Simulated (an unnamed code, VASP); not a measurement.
CrTeSe in VASP and in the unnamed code

```xyz
3
Lattice="3.3515 0.0000 0.0000 -1.6758 2.9025 0.0000 0.0000 0.0000 30.7528" Properties=species:S:1:pos:R:3 pbc="T T T"
Cr    0.0000    1.9350    9.0872
Se    1.6758    0.9675   10.5748
Te    1.6758    0.9675    7.3380
```

Alike in both runs: task single point; functional PBE; k mesh 12 × 12 × 1; no spin polarisation.

|  | VASP | unnamed code |
| --- | --- | --- |
| version | VASP 6.6.1 | unnamed code |
| potentials or method | VASP PAW PBE potentials, release 64 (Cr_pv, Se, Te) | plane waves, PAW |
| plane-wave cutoff (eV) | 520 | 420 |
| occupations | gaussian, width 0.01 eV | fixed |
| valence electrons in the cell | 24 | 46 |

```tsv
	VASP	unnamed code	unnamed code less VASP
gap on the k mesh at the Fermi level (eV)	0.56	0.56	+0.005
rms of the force components (eV/Å)	0.131	0.129	-0.0023
```

Atom by atom the forces differ by 0.006 eV/Å (rms over components). The two sets of potentials don't hold the same shells in valence.

Caveats: spin-orbit coupling is left out, which moves the levels of the heavy elements. Expect the measured gap to be larger: semilocal functionals such as PBE lack the derivative discontinuity. Spin polarisation is off, so any magnetic state and its effect on volume and gap are missing.

How long it took:

- unnamed code: 10 s of wall time on 2 threads of an Arm Neoverse V1, started by `dft run input.yaml --threads 2 --pin off --max-ram 2764MiB --backend cpu --events-out ev --progress --plain --runs-dir out`.

Each time is that of a single run on a shared host, so it is rough. A time includes anything else that the run computed. The unnamed code was a development build. These times show the scale of the cost.
